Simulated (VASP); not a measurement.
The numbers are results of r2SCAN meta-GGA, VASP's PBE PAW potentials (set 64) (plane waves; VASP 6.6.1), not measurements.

Input for VASP

**INCAR**
```
SYSTEM = CoPt
PREC = Accurate; ENCUT = 520; LREAL = F
LASPH = T
EDIFF = 1E-6; NELM = 100; ALGO = Normal
LMAXMIX = 6; LMIXTAU = T
ISMEAR = 1; SIGMA = 0.1
METAGGA = R2SCAN
MAGMOM = 2.0 0.0
ISPIN = 2
IBRION = 2; NSW = 60; ISIF = 3
EDIFFG = -0.01
LWAVE = F; LCHARG = F; LORBIT = 10
```

**KPOINTS**
```
Automatic mesh
0
Gamma
12 12 9
0 0 0
```

POSCAR:
```
CoPt
1
    2.6900000000     0.0000000000     0.0000000000
    0.0000000000     2.6900000000     0.0000000000
    0.0000000000     0.0000000000     3.7000000000
Co Pt
1 1
Direct
  0.0000000000   0.0000000000   0.0000000000
  0.5000000000   0.5000000000   0.5000000000
```

POTCAR, in this order: Co Pt (PBE.64 set). Program: vasp_std.

### Question
What will the output report for the number of irreducible k-points (NKPTS), largest plane-wave count, number of space-group operations, FFT grid (NGX, NGY, NGZ)?

### Answer

The number of irreducible k-points (NKPTS) comes out as 140 and the largest plane-wave count is 738. The number of space-group operations comes out as 16 and the FFT grid (NGX, NGY, NGZ) comes out as 20 × 20 × 28.

The compound is CoPt in the L1_0 structure. This run relaxes it. Symmetry was kept, so distortions that lower it aren't found.
